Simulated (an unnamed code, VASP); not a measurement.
## Two plane-wave programs on Be2CdS2

```
CELL_PARAMETERS angstrom
3.59621 0.00000 0.00000
-1.79811 3.11441 0.00000
0.00000 0.00000 6.19460
ATOMIC_POSITIONS crystal
Be 0.33333 0.66667 0.37730
Be 0.66667 0.33333 0.62270
Cd 0.00000 0.00000 0.00000
S 0.33333 0.66667 0.73460
S 0.66667 0.33333 0.26540
```

Change from the starting cell: species swapped into the MgAl2C2 type (P-3m1, No. 164).

Alike in both runs: task relaxation of cell and atoms; functional PBE; k mesh 6 × 6 × 4; occupations gaussian, width 0.1 eV; no spin polarisation.

|  | VASP | unnamed code |
| --- | --- | --- |
| version | VASP 6.6.1 | unnamed code |
| potentials or method | VASP PAW PBE potentials, release 64 (Be, Cd, S) | scalar-relativistic, plane waves, PAW |
| plane-wave cutoff (eV) | 600 | 420 |
| valence electrons in the cell | 28 | 36 |

The unnamed code gave:

```
gap on the k mesh at the Fermi level, each at its own relaxed structure (eV) : none
relaxed volume (Å³/atom)                                                     : 21.00
relaxed cell length with the largest relative difference (Å)                 : 10.274
energy change over the relaxation (meV/atom)                                 : -740
```

Question: What did VASP give for the same quantities?

Answer: gap on the k mesh at the Fermi level, each at its own relaxed structure (eV): none; relaxed volume (Å³/atom): 19.61; relaxed cell length with the largest relative difference (Å): 9.563; energy change over the relaxation (meV/atom): -741.

A gap of «none» marks a metal or a gap that the smearing closes. One of these differences is far larger than is usual between the two programs; its cause wasn't traced. The two sets of potentials don't hold the same shells in valence.

Caveats: the volume moved by over 15 % (VASP).

Cost of the runs:

- unnamed code: 124 s of wall time on 1 thread of an AMD EPYC (Zen 3), started by `dft run input.yaml --threads 1 --pin off --max-ram 2560MiB --backend cpu --events-out ev --progress --plain --runs-dir out`.

Each time is that of a single run on a host shared with other jobs, which can slow it. The unnamed code's time covers its whole relaxation, of 20 steps. The unnamed code was a development build.
